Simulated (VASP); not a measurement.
VASP runs on LiBr (rock salt) share one base input (PBE GGA, plane waves, VASP's PBE PAW potentials (set 64)) and change the settings named in each case.

KPOINTS:
```
Automatic mesh
0
Gamma
7 7 7
0 0 0
```

**INCAR**
```
LMAXMIX  =  4
NELM  =  100
EDIFF  =  1E-6
ENCUT  =  520   ! plane-wave cut-off (eV)
ALGO  =  Normal   ! blocked Davidson
SIGMA  =  0.05
LASPH  =  T
LCHARG  =  F
PREC  =  Accurate
ISMEAR  =  0   ! Gaussian
GGA  =  PE   ! PBE
LWAVE  =  F
SYSTEM  =  LiBr
LREAL  =  F   ! projection in real space or not
ISIF  =  2   ! forces and stress, cell fixed
```

POSCAR:
```
LiBr
3.9668690
  0.0000000000   0.7071067888   0.7071067888
  0.7071067888   0.0000000000   0.7071067888
  0.7071067888   0.7071067888   0.0000000000
Li Br
1 1
Direct
  0.0000000000   0.0000000000   0.0000000000
  0.5000000000   0.5000000000   0.5000000000
```

POTCAR, in this order: Li_sv Br (PBE.64 set). Program: vasp_std.

```csv
change,E(σ→0) (eV/atom),pressure (GPa),plane waves
base run,-3.3176,-1.25,1243
PREC = Low,-3.3186,-1.22,1243
PREC = Normal,-3.3176,-1.25,1243
PREC = Single,-3.3179,-1.21,1243
ADDGRID = .TRUE.,-3.3176,-1.25,1243
LASPH = .FALSE.,-3.3176,-1.25,1243
LREAL = Auto,-3.3176,-1.32,1243
```

The compound is LiBr in the rock salt structure. The cell was not relaxed at this level.
